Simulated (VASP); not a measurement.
Computed with PBE GGA, VASP's PBE PAW potentials (set 64) (plane waves; VASP 6.6.1).

Input for VASP

### KPOINTS
```
Automatic mesh
0
gamma
1 1 1
```

**INCAR**
```
# general
SYSTEM  = Ga35ZnN36
PREC    = Normal
ENCUT   = 400
LREAL   = Auto
LASPH   = .True.
ISYM    = 0
NELECT  = 295.0

# electronic loop
EDIFF   = 1E-5
NELM    = 100
NELMIN  = 4
ALGO    = Fast
LMAXMIX = 4

# smearing
ISMEAR  = 0
SIGMA   = 0.05

# functional
GGA     = PE

# spin
ISPIN   = 2
MAGMOM  = 72*0.0139
NUPDOWN = 1

# ions
IBRION  = 2
NSW     = 60
ISIF    = 2
EDIFFG  = -0.03

# output
LWAVE   = .True.
LCHARG  = .False.
LORBIT  = 10
```

File POSCAR:
```
Ga35ZnN36
1
    4.8683178927    -8.4321738171     0.0000000000
    4.8683178927     8.4321738171     0.0000000000
    0.0000000000     0.0000000000    10.5562839806
Ga N Zn
35 36 1
Direct
  0.2222220000   0.1111110000   0.2500000000
  0.1111110000   0.2222220000   0.0000000000
  0.2222220000   0.1111110000   0.7500000000
  0.1075820000   0.2211740000   0.4992540000
  0.2161800000   0.4414330000   0.2457970000
  0.1111110000   0.5555560000   0.0000000000
  0.2260990000   0.4435850000   0.7485860000
  0.1102450000   0.5540330000   0.5045960000
  0.2222220000   0.7777780000   0.2500000000
  0.1111110000   0.8888890000   0.0000000000
  0.2222220000   0.7777780000   0.7500000000
  0.1111110000   0.8888890000   0.5000000000
  0.5555560000   0.1111110000   0.2500000000
  0.4444440000   0.2222220000   0.0000000000
  0.5555560000   0.1111110000   0.7500000000
  0.4461440000   0.2185300000   0.4976840000
  0.5575120000   0.4476160000   0.2539430000
  0.4444440000   0.5555560000   0.0000000000
  0.5498240000   0.4400290000   0.7534860000
  0.5602940000   0.7819460000   0.2489580000
  0.4444440000   0.8888890000   0.0000000000
  0.5493940000   0.7740510000   0.7528080000
  0.4446970000   0.8860930000   0.4977150000
  0.8888890000   0.1111110000   0.2500000000
  0.7777780000   0.2222220000   0.0000000000
  0.8888890000   0.1111110000   0.7500000000
  0.7777780000   0.2222220000   0.5000000000
  0.8888890000   0.4444440000   0.2500000000
  0.7777780000   0.5555560000   0.0000000000
  0.8888890000   0.4444440000   0.7500000000
  0.7758290000   0.5530480000   0.4974090000
  0.8888890000   0.7777780000   0.2500000000
  0.7777780000   0.8888890000   0.0000000000
  0.8888890000   0.7777780000   0.7500000000
  0.7772860000   0.8904000000   0.5000870000
  0.2222220000   0.1111110000   0.4385000000
  0.1111110000   0.2222220000   0.1885000000
  0.2222220000   0.1111110000   0.9385000000
  0.1111110000   0.2222220000   0.6885000000
  0.2230530000   0.4445900000   0.4340300000
  0.1111110000   0.5555560000   0.1885000000
  0.2222220000   0.4444440000   0.9385000000
  0.1111110000   0.5555560000   0.6885000000
  0.2222220000   0.7777780000   0.4385000000
  0.1111110000   0.8888890000   0.1885000000
  0.2222220000   0.7777780000   0.9385000000
  0.1111110000   0.8888890000   0.6885000000
  0.5555560000   0.1111110000   0.4385000000
  0.4444440000   0.2222220000   0.1885000000
  0.5555560000   0.1111110000   0.9385000000
  0.4444440000   0.2222220000   0.6885000000
  0.5519610000   0.4441200000   0.4357410000
  0.4444440000   0.5555560000   0.1885000000
  0.5555560000   0.4444440000   0.9385000000
  0.4470490000   0.5578830000   0.6904340000
  0.5553230000   0.7724720000   0.4391340000
  0.4444440000   0.8888890000   0.1885000000
  0.5555560000   0.7777780000   0.9385000000
  0.4444440000   0.8888890000   0.6885000000
  0.8888890000   0.1111110000   0.4385000000
  0.7777780000   0.2222220000   0.1885000000
  0.8888890000   0.1111110000   0.9385000000
  0.7777780000   0.2222220000   0.6885000000
  0.8888890000   0.4444440000   0.4385000000
  0.7777780000   0.5555560000   0.1885000000
  0.8888890000   0.4444440000   0.9385000000
  0.7777780000   0.5555560000   0.6885000000
  0.8888890000   0.7777780000   0.4385000000
  0.7777780000   0.8888890000   0.1885000000
  0.8888890000   0.7777780000   0.9385000000
  0.7777780000   0.8888890000   0.6885000000
  0.4397140000   0.5552520000   0.4992920000
```

POTCAR, in this order: Ga N Zn (PBE.64 set). Program: vasp_gam.

What VASP printed:

### OSZICAR
```
...
DAV:   1    -0.434365316821E+03   -0.54456E-02   -0.21878E+00   752   0.372E+00    0.274E-01
RMM:   2    -0.434368260232E+03   -0.29434E-02   -0.35644E-02   744   0.431E-01    0.141E-01
RMM:   3    -0.434368647759E+03   -0.38753E-03   -0.62343E-03   817   0.181E-01    0.129E-01
RMM:   4    -0.434368521106E+03    0.12665E-03   -0.82892E-04   795   0.710E-02    0.692E-02
RMM:   5    -0.434368430705E+03    0.90400E-04   -0.49324E-04   744   0.496E-02    0.237E-02
RMM:   6    -0.434368438199E+03   -0.74938E-05   -0.95508E-05   722   0.246E-02
   6 F= -.43436844E+03 E0= -.43434118E+03  d E =-.857105E-02  mag=     1.0000
       N       E                     dE             d eps       ncg     rms          rms(c)
DAV:   1    -0.434368453926E+03   -0.23221E-04   -0.22911E-01   808   0.120E+00    0.928E-02
RMM:   2    -0.434368786927E+03   -0.33300E-03   -0.39211E-03   744   0.145E-01    0.478E-02
RMM:   3    -0.434368836376E+03   -0.49449E-04   -0.72327E-04   835   0.614E-02    0.460E-02
RMM:   4    -0.434368821010E+03    0.15365E-04   -0.85894E-05   704   0.235E-02    0.244E-02
RMM:   5    -0.434368811971E+03    0.90390E-05   -0.64940E-05   683   0.176E-02
   7 F= -.43436881E+03 E0= -.43434167E+03  d E =-.894482E-02  mag=     1.0000
       N       E                     dE             d eps       ncg     rms          rms(c)
DAV:   1    -0.434370348691E+03   -0.15277E-02   -0.63738E-01   752   0.201E+00    0.134E-01
RMM:   2    -0.434371088895E+03   -0.74020E-03   -0.91043E-03   744   0.218E-01    0.635E-02
RMM:   3    -0.434371180960E+03   -0.92065E-04   -0.15345E-03   810   0.867E-02    0.477E-02
RMM:   4    -0.434371166225E+03    0.14735E-04   -0.23690E-04   817   0.365E-02    0.362E-02
RMM:   5    -0.434371146372E+03    0.19853E-04   -0.99546E-05   736   0.235E-02    0.116E-02
RMM:   6    -0.434371148212E+03   -0.18399E-05   -0.22382E-05   466   0.121E-02
   8 F= -.43437115E+03 E0= -.43434414E+03  d E =-.233624E-02  mag=     1.0000
       N       E                     dE             d eps       ncg     rms          rms(c)
DAV:   1    -0.434371173376E+03   -0.27004E-04   -0.23179E-02   872   0.384E-01    0.266E-02
RMM:   2    -0.434371203285E+03   -0.29909E-04   -0.34962E-04   744   0.427E-02    0.128E-02
RMM:   3    -0.434371207581E+03   -0.42957E-05   -0.59738E-05   601   0.172E-02    0.985E-03
RMM:   4    -0.434371207210E+03    0.37076E-06   -0.91784E-06   446   0.814E-03
   9 F= -.43437121E+03 E0= -.43434421E+03  d E =-.239524E-02  mag=     1.0000
       N       E                     dE             d eps       ncg     rms          rms(c)
DAV:   1    -0.434371842358E+03   -0.63478E-03   -0.36564E-01   768   0.150E+00    0.107E-01
RMM:   2    -0.434372276596E+03   -0.43424E-03   -0.53947E-03   744   0.173E-01    0.642E-02
RMM:   3    -0.434372334273E+03   -0.57677E-04   -0.93714E-04   830   0.667E-02    0.398E-02
RMM:   4    -0.434372320991E+03    0.13281E-04   -0.13524E-04   780   0.268E-02    0.335E-02
RMM:   5    -0.434372310188E+03    0.10804E-04   -0.63188E-05   695   0.188E-02    0.106E-02
RMM:   6    -0.434372310117E+03    0.71084E-07   -0.14256E-05   453   0.106E-02
  10 F= -.43437231E+03 E0= -.43434537E+03  d E =-.110291E-02  mag=     1.0000
       N       E                     dE             d eps       ncg     rms          rms(c)
DAV:   1    -0.434372322053E+03   -0.11865E-04   -0.48361E-03   832   0.173E-01    0.118E-02
RMM:   2    -0.434372326645E+03   -0.45922E-05   -0.66149E-05   618   0.198E-02    0.729E-03
RMM:   3    -0.434372326831E+03   -0.18576E-06   -0.92690E-06   441   0.780E-03    0.413E-03
RMM:   4    -0.434372326578E+03    0.25329E-06   -0.19544E-06   422   0.357E-03
  11 F= -.43437233E+03 E0= -.43434538E+03  d E =-.111937E-02  mag=     1.0000
       N       E                     dE             d eps       ncg     rms          rms(c)
DAV:   1    -0.434372639339E+03   -0.31251E-03   -0.20516E-01   784   0.114E+00    0.779E-02
RMM:   2    -0.434372882760E+03   -0.24342E-03   -0.30262E-03   744   0.129E-01    0.458E-02
RMM:   3    -0.434372914914E+03   -0.32154E-04   -0.50052E-04   813   0.498E-02    0.296E-02
RMM:   4    -0.434372907813E+03    0.71019E-05   -0.77548E-05   716   0.199E-02
  12 F= -.43437291E+03 E0= -.43434595E+03  d E =-.581235E-03  mag=     1.0000
       N       E                     dE             d eps       ncg     rms          rms(c)
DAV:   1    -0.434372904432E+03    0.10482E-04   -0.12859E-03   880   0.971E-02    0.975E-03
RMM:   2    -0.434372907352E+03   -0.29192E-05   -0.36663E-05   566   0.162E-02    0.722E-03
RMM:   3    -0.434372907565E+03   -0.21348E-06   -0.50098E-06   421   0.647E-03    0.311E-03
RMM:   4    -0.434372907469E+03    0.95803E-07   -0.81665E-07   328   0.295E-03
  13 F= -.43437291E+03 E0= -.43434599E+03  d E =-.580892E-03  mag=     1.0000
       N       E                     dE             d eps       ncg     rms          rms(c)
DAV:   1    -0.434372992966E+03   -0.85401E-04   -0.93394E-02   768   0.776E-01    0.553E-02
RMM:   2    -0.434373122543E+03   -0.12958E-03   -0.15306E-03   744   0.883E-02    0.252E-02
RMM:   3    -0.434373138103E+03   -0.15559E-04   -0.25217E-04   817   0.337E-02    0.171E-02
RMM:   4    -0.434373133497E+03    0.46059E-05   -0.33822E-05   526   0.142E-02
  14 F= -.43437313E+03 E0= -.43434624E+03  d E =-.226027E-03  mag=     1.0000
       N       E                     dE             d eps       ncg     rms          rms(c)
DAV:   1    -0.434373143740E+03   -0.56378E-05   -0.29609E-03   816   0.140E-01    0.102E-02
RMM:   2    -0.434373148084E+03   -0.43439E-05   -0.50399E-05   582   0.171E-02    0.637E-03
RMM:   3    -0.434373148426E+03   -0.34184E-06   -0.70090E-06   429   0.728E-03    0.387E-03
RMM:   4    -0.434373148264E+03    0.16202E-06   -0.12760E-06   387   0.334E-03
  15 F= -.43437315E+03 E0= -.43434625E+03  d E =-.240795E-03  mag=     1.0000
       N       E                     dE             d eps       ncg     rms          rms(c)
DAV:   1    -0.434373047376E+03    0.10105E-03   -0.78988E-02   768   0.716E-01    0.487E-02
RMM:   2    -0.434373153401E+03   -0.10602E-03   -0.12620E-03   744   0.802E-02    0.224E-02
RMM:   3    -0.434373167585E+03   -0.14185E-04   -0.21380E-04   807   0.311E-02    0.166E-02
RMM:   4    -0.434373165062E+03    0.25237E-05   -0.26244E-05   487   0.127E-02
  16 F= -.43437317E+03 E0= -.43434626E+03  d E =-.167975E-04  mag=     1.0000
       N       E                     dE             d eps       ncg     rms          rms(c)
DAV:   1    -0.434373205514E+03   -0.37929E-04   -0.21049E-02   768   0.370E-01    0.248E-02
RMM:   2    -0.434373235884E+03   -0.30369E-04   -0.35202E-04   744   0.427E-02    0.107E-02
RMM:   3    -0.434373239148E+03   -0.32642E-05   -0.51851E-05   585   0.165E-02    0.759E-03
RMM:   4    -0.434373238336E+03    0.81195E-06   -0.77906E-06   407   0.778E-03
  17 F= -.43437324E+03 E0= -.43434632E+03  d E =-.900717E-04  mag=     1.0000
       N       E                     dE             d eps       ncg     rms          rms(c)
DAV:   1    -0.434373190456E+03    0.48692E-04   -0.52654E-02   768   0.585E-01    0.403E-02
RMM:   2    -0.434373265843E+03   -0.75387E-04   -0.88639E-04   744   0.667E-02    0.200E-02
RMM:   3    -0.434373275802E+03   -0.99594E-05   -0.14639E-04   736   0.258E-02    0.148E-02
RMM:   4    -0.434373273750E+03    0.20527E-05   -0.17808E-05   453   0.106E-02
  18 F= -.43437327E+03 E0= -.43434637E+03  d E =-.354139E-04  mag=     1.0000
       N       E                     dE             d eps       ncg     rms          rms(c)
DAV:   1    -0.434373291649E+03   -0.15847E-04   -0.65691E-03   784   0.208E-01    0.142E-02
RMM:   2    -0.434373302383E+03   -0.10734E-04   -0.12302E-04   742   0.257E-02    0.641E-03
RMM:   3    -0.434373303341E+03   -0.95828E-06   -0.16187E-05   415   0.986E-03    0.464E-03
RMM:   4    -0.434373303200E+03    0.14150E-06   -0.29872E-06   381   0.467E-03
  19 F= -.43437330E+03 E0= -.43434639E+03  d E =-.648640E-04  mag=     1.0000
```

**OUTCAR**
```
------------------------ aborting loop because EDIFF is reached ----------------------------------------
  FORCE on cell =-STRESS in cart. coord.  units (eV):
  Direction    XX          YY          ZZ          XY          YZ          ZX
  --------------------------------------------------------------------------------------
  Total      -26.5063601    -26.0892420    -32.4320308     -0.0523126      0.0107514     -0.0492000
  in kB      -49.0005704    -48.2294716    -59.9549695     -0.0967068      0.0198754     -0.0909529
  external PRESSURE =     -52.3950038 kB  Pullay stress =       0.0000000 kB
  volume of cell :      866.68
      direct lattice vectors                 reciprocal lattice vectors
     4.868317893 -8.432173817  0.000000000     0.102704879 -0.059296690  0.000000000
     4.868317893  8.432173817  0.000000000     0.102704879  0.059296690  0.000000000
     0.000000000  0.000000000 10.556283981     0.000000000  0.000000000  0.094730305
  FREE ENERGIE OF THE ION-ELECTRON SYSTEM (eV)
  ---------------------------------------------------
  free  energy   TOTEN  =      -434.3733031997 eV

  energy  without entropy=     -434.3194820409  energy(sigma->0) =     -434.34639262

 total charge

# of ion       s       p       d       tot
------------------------------------------
    1        0.983   1.336   0.350   2.669
    2        0.984   1.339   0.353   2.676
    3        0.984   1.337   0.351   2.672
    4        0.986   1.338   0.348   2.673
    5        0.985   1.340   0.350   2.674
    6        0.984   1.339   0.353   2.676
    7        0.985   1.337   0.351   2.673
    8        0.986   1.338   0.348   2.672
    9        0.983   1.336   0.350   2.669
   10        0.983   1.337   0.353   2.672
   11        0.984   1.337   0.351   2.672
   12        0.984   1.333   0.349   2.665
   13        0.983   1.335   0.350   2.668
   14        0.984   1.339   0.353   2.676
   15        0.984   1.336   0.351   2.670
   16        0.986   1.337   0.348   2.672
   17        0.985   1.340   0.350   2.674
   18        0.982   1.331   0.349   2.662
   19        0.985   1.337   0.351   2.674
   20        0.985   1.339   0.350   2.674
   21        0.984   1.339   0.353   2.675
   22        0.985   1.338   0.352   2.674
   23        0.986   1.338   0.348   2.672
   24        0.983   1.335   0.350   2.668
   25        0.983   1.336   0.352   2.671
   26        0.984   1.336   0.351   2.670
   27        0.983   1.333   0.347   2.662
   28        0.983   1.335   0.350   2.668
   29        0.984   1.339   0.353   2.675
   30        0.984   1.336   0.351   2.670
   31        0.986   1.338   0.348   2.672
   32        0.983   1.336   0.350   2.669
   33        0.984   1.339   0.352   2.675
   34        0.984   1.337   0.351   2.672
   35        0.987   1.338   0.348   2.673
   36        1.233   2.433   0.000   3.666
   37        1.233   2.435   0.000   3.668
   38        1.231   2.441   0.000   3.672
   39        1.232   2.435   0.000   3.668
   40        1.241   2.403   0.000   3.644
   41        1.233   2.435   0.000   3.668
   42        1.233   2.437   0.000   3.670
   43        1.232   2.435   0.000   3.668
   44        1.233   2.433   0.000   3.666
   45        1.232   2.437   0.000   3.669
   46        1.231   2.441   0.000   3.672
   47        1.232   2.436   0.000   3.668
   48        1.237   2.422   0.000   3.659
   49        1.233   2.435   0.000   3.668
   50        1.231   2.440   0.000   3.671
   51        1.232   2.435   0.000   3.668
   52        1.241   2.403   0.000   3.643
   53        1.234   2.427   0.000   3.661
   54        1.233   2.437   0.000   3.670
   55        1.235   2.422   0.000   3.657
   56        1.241   2.403   0.000   3.644
   57        1.233   2.435   0.000   3.668
   58        1.233   2.437   0.000   3.669
   59        1.232   2.436   0.000   3.668
   60        1.237   2.422   0.000   3.659
   61        1.231   2.440   0.000   3.671
   62        1.231   2.440   0.000   3.671
   63        1.231   2.439   0.000   3.670
   64        1.237   2.422   0.000   3.659
   65        1.233   2.435   0.000   3.668
   66        1.231   2.440   0.000   3.671
   67        1.232   2.436   0.000   3.668
   68        1.233   2.434   0.000   3.667
   69        1.233   2.435   0.000   3.668
   70        1.231   2.441   0.000   3.672
   71        1.232   2.436   0.000   3.668
   72        0.513   0.550   9.810  10.873
--------------------------------------------------
tot         79.358 134.893  22.075 236.327

 magnetization (x)

# of ion       s       p       d       tot
------------------------------------------
    1       -0.000  -0.001   0.002  -0.000
    2       -0.000  -0.001   0.001  -0.000
    3       -0.000  -0.001   0.001   0.000
    4       -0.002   0.001   0.008   0.006
    5       -0.002  -0.004   0.005  -0.000
    6       -0.000  -0.001   0.001  -0.000
    7       -0.001   0.002   0.003   0.005
    8       -0.002   0.001   0.008   0.006
    9       -0.000  -0.001   0.002  -0.000
...
```
(Selected blocks of OUTCAR.)

**CONTCAR**
```
Ga35ZnN36
   1.00000000000000
     4.8683178927000004   -8.4321738171000007    0.0000000000000000
     4.8683178927000004    8.4321738171000007    0.0000000000000000
     0.0000000000000000    0.0000000000000000   10.5562839805999999
  Ga              N               Zn
    35    36     1
Direct
     0.2220273899885300    0.1108637315010329    0.2495973498096986
     0.1109606908544001    0.2218460203128048    0.9996349648625497
     0.2220201649753352    0.1108323668414394    0.7502838776903221
     0.1113880848115000    0.2221452210479732    0.5005612854810586
     0.2214135657906574    0.4440172767422227    0.2498290590581920
     0.1108345885909514    0.5556143032035850    0.9995935348411501
     0.2224049170288779    0.4443528290287335    0.7505331730659955
     0.1112883305777537    0.5555636311317244    0.5006410145070529
     0.2220532082463495    0.7777503333297767    0.2496720582507682
     0.1110241801691415    0.8887602681225539    0.9995843279971737
     0.2219997491591863    0.7773691720101060    0.7503121806804054
     0.1108599011271061    0.8886658778607089    0.5003056729827395
     0.5555100784497035    0.1109455113652632    0.2496405604091352
     0.4441377370256586    0.2218054351273148    0.9995559839116296
     0.5555396017581943    0.1108678495224758    0.7503764522197599
     0.4437662927104495    0.2221361123345734    0.5005939647846925
     0.5554438464034878    0.4439668578261937    0.2498003581499375
     0.4442834106322032    0.5554245649241886    0.9994855294421040
     0.5549912277535320    0.4443613518200965    0.7505170449557513
     0.5555856452767168    0.7779839582428576    0.2497940293123642
     0.4441382340362919    0.8888471431428056    0.9996013847368029
     0.5550216923170209    0.7768258794661940    0.7504658901445359
     0.4437086253554089    0.8876618878356045    0.5006872403900849
     0.8886437556271282    0.1110200482593624    0.2495910681673788
     0.7776782319103179    0.2220802157600747    0.9999609516032830
     0.8885551429412519    0.1109023192775052    0.7503340233797193
     0.7774937666639766    0.2219334457919897    0.5003842496040932
     0.8885685807467527    0.4442355172679128    0.2496309017025879
     0.7779352936326737    0.5556717842634451    0.9996614927526462
     0.8884178548173162    0.4438975307396076    0.7504073585824917
     0.7770752516685354    0.5556330520874060    0.5006563467060051
     0.8887948037817039    0.7777066582486183    0.2497415364819190
     0.7780412814925897    0.8889139280526628    0.9996438255178540
     0.8885958375721896    0.7774366968635127    0.7503615789056141
     0.7771148203896507    0.8877248846421572    0.5006720605535757
     0.2219420373759221    0.1108382324947520    0.4382101473488424
     0.1107701420416422    0.2216420956492273    0.1878981862885142
     0.2220497509958456    0.1108579199820044    0.9381918044481148
     0.1108115753931729    0.2218151301715443    0.6884247434834834
     0.2169759857889305    0.4416912812713640    0.4363510893822775
     0.1107249743977263    0.5557033266382116    0.1879786199400572
     0.2215387949465350    0.4440594491122606    0.9388485494406589
     0.1106963531583498    0.5552011056415137    0.6884606516432874
     0.2219268756862350    0.7774721292960435    0.4382715068655015
     0.1109179973629923    0.8887270446013166    0.1881103421858170
     0.2220400469974391    0.7776230068367880    0.9382337691180838
     0.1108614275800817    0.8885200870412537    0.6883719165708462
     0.5552142856687875    0.1106835927496823    0.4382409817029574
     0.4440321112626641    0.2215851765679885    0.1878785782637374
     0.5556138544971380    0.1110332106555096    0.9383194528683010
     0.4441913661517183    0.2218046704377759    0.6884630892714909
     0.5575238469986744    0.4417386664934343    0.4363212251605319
     0.4441386516893882    0.5553253015388286    0.1879526066729059
     0.5556473873526752    0.4440401924277674    0.9388681055534752
     0.4440774661279551    0.5551436517465306    0.6922673152500058
     0.5576286109412344    0.7821129967713780    0.4363778014387577
     0.4440759965388945    0.8888731072408549    0.1878993959906758
     0.5557192740397084    0.7781388154799996    0.9387944132349787
     0.4442018793899342    0.8885502530180616    0.6885201918787968
     0.8885122921550057    0.1106953551161040    0.4382031712791168
     0.7776077804560526    0.2221324580918679    0.1884211812012668
     0.8887395345995273    0.1110740308428559    0.9383029234008362
     0.7775528554713557    0.2219185027256377    0.6883576897958431
     0.8884763328710247    0.4441665724995127    0.4382234983701673
     0.7778932707458919    0.5556837435959383    0.1879695141936269
     0.8886545279516298    0.4441744993060538    0.9383636775152945
     0.7774645455463332    0.5552618854812627    0.6885253860600479
     0.8886025058184488    0.7774308538078272    0.4383168072553604
     0.7779927372757948    0.8889011947454321    0.1879416808343718
     0.8889051225235186    0.7777147218117219    0.9382664022662504
     0.7775921413332233    0.8885639014442582    0.6884892039016722
     0.4439998765859915    0.5551491726729534    0.5022060482829126
```

At this cut-off the stress carries a Pulay error, which pulls relaxed volumes low. The cell is charged, with a uniform compensating background, and neither the total energy nor the pressure is corrected for it. The supercell is sampled at Γ alone, which is coarse: total energies, pressure and levels can be off, energies of defects by several tenths of an eV.

The cell is a supercell with a defect, built from GaN (wurtzite): Zn_Ga, charge +2. Here that charge is no localised state of zinc: PBE leaves the holes in partly filled states at the top of the valence band, spread over many nitrogen atoms. The total moment was held at 1 μB, so this run doesn't test other spin states.
